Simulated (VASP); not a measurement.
InAs (zinc blende) is relaxed at rising pressure, each step from the one before. Symmetry mostly holds the structure type, and other phases were not tried. The mesh and smearing change along the series, with a coarser mesh from 10 GPa on, where a gap is open, and such a change leaves a small step in the series.

Consider the following.

```yaml
crystal:
  lattice:
    - [0.00000, 3.09292, 3.09292]
    - [3.09292, 0.00000, 3.09292]
    - [3.09292, 3.09292, 0.00000]
  atoms:
    - { symbol: In, position: [0.00000, 0.00000, 0.00000] }
    - { symbol: As, position: [0.25000, 0.25000, 0.25000] }
```

Calculation: PBE GGA, VASP's PBE PAW potentials (set 64) (plane waves; VASP 6.6.1). Settings: 500 eV cut-off, 10×10×10 Γ-centred mesh, first-order Methfessel-Paxton smearing of 0.10 eV at 0 GPa (mesh by pressure in the table; the same smearing at 5 GPa, Gaussian smearing of 0.05 eV from 10 GPa on), potentials In_d As.

Unless said otherwise, spin-orbit coupling is left out, though it shifts the bands of the heavy elements here.

| P (GPa) | V (Å³/atom) | H − H(0) (eV/atom) | space group | gap on the mesh (eV) | k-mesh |
|---|---|---|---|---|---|
| 0 | 29.59 | 0.000 | F-43m | 0.00 | 10×10×10 |
| 5 | 27.24 | 0.884 | F-43m | 0.00 | 11×11×11 |
| 10 | 25.62 | 1.710 | F-43m | 0.20 | 8×8×8 |
| 20 | 23.41 | 3.234 | F-43m | 0.66 | 8×8×8 |
| 30 | 21.89 | 4.645 | F-43m | 0.98 | 8×8×8 |
| 45 | 20.25 | 6.613 | F-43m | 0.86 | 8×8×8 |

Pressures at which the relaxation failed are left out.

The compound is InAs in the zinc blende structure.
